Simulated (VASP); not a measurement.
```xyz
2
Lattice="0.0000 2.6391 2.6391 2.6391 0.0000 2.6391 2.6391 2.6391 0.0000" Properties=species:S:1:pos:R:3 pbc="T T T"
Si     0.0000     0.0000     0.0000
Si     1.3196     1.3196     1.3196
```

These are PBEsol GGA, VASP's PBE PAW potentials (set 64) (plane waves; VASP 6.6.1) values and carry that method's errors. Numerical set-up: 500 eV cut-off, 9×9×9 Γ-centred mesh, Gaussian smearing of 0.050 eV, potentials Si.

Energy and stress use the plane-wave basis of the starting cell.

Problem. The ions, cell shape and volume at an external pressure of 20.0 GPa are relaxed. What does this cell relax into?

Solution. 
```xyz
2
Lattice="0.0000 2.5814 2.5814 2.5814 0.0000 2.5814 2.5814 2.5814 0.0000" Properties=species:S:1:pos:R:3 pbc="T T T"
Si     2.5814     0.0000     2.5814
Si     1.2907     1.2907     1.2907
```
Space group Fd-3m (227), at a tolerance of 0.03 Å.

Problem. How do energy and volume change from the first to the last step?

Solution. The energy (σ→0) changes by +108.2 meV/atom and the volume by -6.4 %, in 4 ionic steps.

The compound is Si in the diamond structure. This run relaxes it under an external pressure of 20 GPa, where diamond-structure silicon is only metastable: real silicon turns into denser, metallic phases below this pressure, which a relaxation from the diamond cell doesn't reach. Symmetry was kept, so distortions that lower it aren't found.
